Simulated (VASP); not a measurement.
Method: PBE GGA, VASP's PBE PAW potentials (set 64) (plane waves; VASP 6.6.1).

VASP ran on this input.

File KPOINTS:
```
Automatic mesh
0
Gamma
5 5 1
0 0 0
```

### POSCAR
```
MgSe(100) slab
1
    3.8919606526     0.0000000000     0.0000000000
    0.0000000000     3.8919606526     0.0000000000
    0.0000000000     0.0000000000    26.1291809284
Mg Se
4 4
Direct
  0.0000000000   0.5000000000   0.3491236761
  0.5000000000   0.0000000000   0.4422962484
  0.0000000000   0.5000000000   0.5577037516
  0.5000000000   0.0000000000   0.6508763239
  1.0000000000   0.5000000000   0.4497334823
  0.5000000000   0.0000000000   0.3375522185
  0.0000000000   0.5000000000   0.6624477815
  0.5000000000   0.0000000000   0.5502665177
```

INCAR:
```
# general
SYSTEM  = MgSe(100) slab
PREC    = Normal
ENCUT   = 400
LREAL   = .FALSE.
LASPH   = .TRUE.

# electronic loop
EDIFF   = 1E-6
NELM    = 100
NELMIN  = 4
ALGO    = Normal
LMAXMIX = 4

# smearing
ISMEAR  = 0
SIGMA   = 0.05

# functional
GGA     = PE

# output
LWAVE   = .FALSE.
LCHARG  = .FALSE.
LORBIT  = 11
LVHAR   = .TRUE.

# other
LDIPOL  = .TRUE.
IDIPOL  = 3
DIPOL   = 0.5 0.5 0.5
```

POTCAR, in this order: Mg Se (PBE.64 set). Program: vasp_std. Read from the step before: WAVECAR.

The resulting files:

**OUTCAR**
```
 ion  position               nearest neighbor table
   1  0.000  0.500  0.349-   5 2.63   6 2.77   6 2.77   6 2.77   6 2.77
   2  0.500  0.000  0.442-   6 2.74   5 2.76   5 2.76   5 2.76   5 2.76   8 2.82
   3  0.000  0.500  0.558-   7 2.74   8 2.76   8 2.76   8 2.76   8 2.76   5 2.82
   4  0.500  0.000  0.651-   8 2.63   7 2.77   7 2.77   7 2.77   7 2.77
   5  0.000  0.500  0.450-   1 2.63   2 2.76   2 2.76   2 2.76   2 2.76   3 2.82
   6  0.500  0.000  0.338-   2 2.74   1 2.77   1 2.77   1 2.77   1 2.77
   7  0.000  0.500  0.662-   3 2.74   4 2.77   4 2.77   4 2.77   4 2.77
   8  0.500  0.000  0.550-   4 2.63   3 2.76   3 2.76   3 2.76   3 2.76   2 2.82
  LATTYP: Found a simple tetragonal cell.
 ALAT       =     3.8919606526
 C/A-ratio  =     6.7136292632
 Subroutine PRICEL returns:
 Original cell was already a primitive cell.
 Subroutine GETGRP returns: Found 16 space group operations
The static configuration has the point symmetry D_2d.
 The point group associated with its full space group is D_4h.
The dynamic configuration has the point symmetry D_2d.
 Subroutine INISYM returns: Found 16 space group operations
 Subroutine IBZKPT returns following result:
 Found      6 irreducible k-points:

 Following reciprocal coordinates:
            Coordinates               Weight
  0.000000  0.000000  0.000000      1.000000
  0.200000  0.000000  0.000000      4.000000
  0.400000  0.000000  0.000000      4.000000
  0.200000  0.200000  0.000000      4.000000
  0.400000  0.200000  0.000000      8.000000
  0.400000  0.400000  0.000000      4.000000
   k-points           NKPTS =      6   k-points in BZ     NKDIM =      6   number of bands    NBANDS=     21
   number of dos      NEDOS =    301   number of ions     NIONS =      8
   total plane-waves  NPLWV =  51200
   dimension x,y,z NGX =    20 NGY =   20 NGZ =  128
   dimension x,y,z NGXF=    40 NGYF=   40 NGZF=  256
   ions per type =               4   4
   PREC   = normal    normal or accurate (medium, high low for compatibility)
   ISTART =      1    job   : 0-new  1-cont  2-samecut
   ICHARG =      0    charge: 1-file 2-atom 10-const
   ISPIN  =      1    spin polarized calculation?
...
```

**OSZICAR**
```
       N       E                     dE             d eps       ncg     rms          rms(c)
DAV:   1    -0.293572091587E+02   -0.29357E+02   -0.19149E-05   287   0.217E-02    0.608E-03
DAV:   2    -0.293572083663E+02    0.79239E-06   -0.16912E-06   210   0.705E-03    0.212E-03
DAV:   3    -0.293572081666E+02    0.19973E-06   -0.13111E-06   191   0.512E-03    0.372E-04
DAV:   4    -0.293572081763E+02   -0.97180E-08   -0.18531E-07   161   0.245E-03
   1 F= -.29357208E+02 E0= -.29357208E+02  d E =-.105016E-11
```

OUTCAR:
```
------------------------ aborting loop because EDIFF is reached ----------------------------------------
  FORCE on cell =-STRESS in cart. coord.  units (eV):
  Direction    XX          YY          ZZ          XY          YZ          ZX
  --------------------------------------------------------------------------------------
  Total       -2.5178328     -2.5178328     -0.0545466      0.0000000     -0.0000000      0.0000000
  in kB      -10.1923607    -10.1923607     -0.2208083      0.0000000     -0.0000000      0.0000000
  external PRESSURE =      -6.8685099 kB  Pullay stress =       0.0000000 kB
  volume of cell :      395.79
      direct lattice vectors                 reciprocal lattice vectors
     3.891960653  0.000000000  0.000000000     0.256939905  0.000000000  0.000000000
     0.000000000  3.891960653  0.000000000     0.000000000  0.256939905  0.000000000
     0.000000000  0.000000000 26.129180928     0.000000000  0.000000000  0.038271387
 POSITION                                       TOTAL-FORCE (eV/Angst)
 -----------------------------------------------------------------------------------
      0.00000      1.94598      9.12232         0.000000     -0.000000     -0.007941
      1.94598      0.00000     11.55684        -0.000000      0.000000      0.000012
      0.00000      1.94598     14.57234         0.000000     -0.000000     -0.000012
      1.94598      0.00000     17.00687         0.000000     -0.000000      0.007941
      0.00000      1.94598     11.75117         0.000000     -0.000000     -0.024236
      1.94598      0.00000      8.81996         0.000000      0.000000      0.018522
      0.00000      1.94598     17.30922         0.000000     -0.000000     -0.018522
      1.94598      0.00000     14.37801         0.000000      0.000000      0.024236
 -----------------------------------------------------------------------------------
    total drift:                               -0.000000      0.000000      0.000000
  FREE ENERGIE OF THE ION-ELECTRON SYSTEM (eV)
  ---------------------------------------------------
  free  energy   TOTEN  =       -29.3572081763 eV

  energy  without entropy=      -29.3572081763  energy(sigma->0) =      -29.35720818

 total charge

# of ion       s       p       d       tot
------------------------------------------
    1        0.144   0.109   0.028   0.281
    2        0.141   0.116   0.031   0.288
    3        0.141   0.116   0.031   0.288
    4        0.144   0.109   0.028   0.281
    5        1.435   2.492   0.012   3.940
    6        1.438   2.444   0.009   3.891
    7        1.438   2.444   0.009   3.891
    8        1.435   2.492   0.012   3.940
--------------------------------------------------
tot          6.315  10.324   0.159  16.799
```
(Selected blocks of OUTCAR.)

**OUTCAR**
```
 val. band max:       -1.9103301806   @ k =   0.2000   0.0000   0.0000

 cond. band min:       0.3231045639   @ k =   0.0000   0.0000   0.0000


 Fermi energy:        -1.6746731717

 k-point     1 :       0.0000    0.0000    0.0000
  band No.  band energies     occupation
      1     -14.4040      2.00000
      2     -13.9255      2.00000
      3     -13.5156      2.00000
      4     -13.2721      2.00000
      5      -5.5711      2.00000
      6      -4.6526      2.00000
      7      -3.3579      2.00000
      8      -3.3066      2.00000
      9      -3.3066      2.00000
     10      -2.8041      2.00000
     11      -2.8041      2.00000
     12      -2.3823      2.00000
     13      -2.3269      2.00000
     14      -2.3269      2.00000
     15      -1.9244      2.00000
     16      -1.9244      2.00000
     17       0.3231      0.00000
     18       0.3284      0.00000
     19       1.2957      0.00000
     20       1.7011      0.00000
     21       2.4869      0.00000

 k-point     2 :       0.2000    0.0000    0.0000
  band No.  band energies     occupation
      1     -14.2074      2.00000
      2     -13.7704      2.00000
      3     -13.4013      2.00000
      4     -13.2249      2.00000
      5      -5.4996      2.00000
      6      -5.1825      2.00000
      7      -4.3548      2.00000
      8      -4.2948      2.00000
      9      -3.5951      2.00000
     10      -3.2715      2.00000
     11      -3.0989      2.00000
     12      -2.6402      2.00000
     13      -2.4061      2.00000
     14      -2.2199      2.00000
     15      -2.1510      2.00000
     16      -1.9103      2.00000
     17       1.2196      0.00000
     18       1.5782      0.00000
     19       1.7860      0.00000
     20       2.2853      0.00000
     21       3.1892      0.00000

 k-point     3 :       0.4000    0.0000    0.0000
  band No.  band energies     occupation
      1     -13.7511      2.00000
      2     -13.5068      2.00000
      3     -13.2250      2.00000
...
```

The cell is a thin slab with vacuum, built from MgSe (rock salt): (100) face.
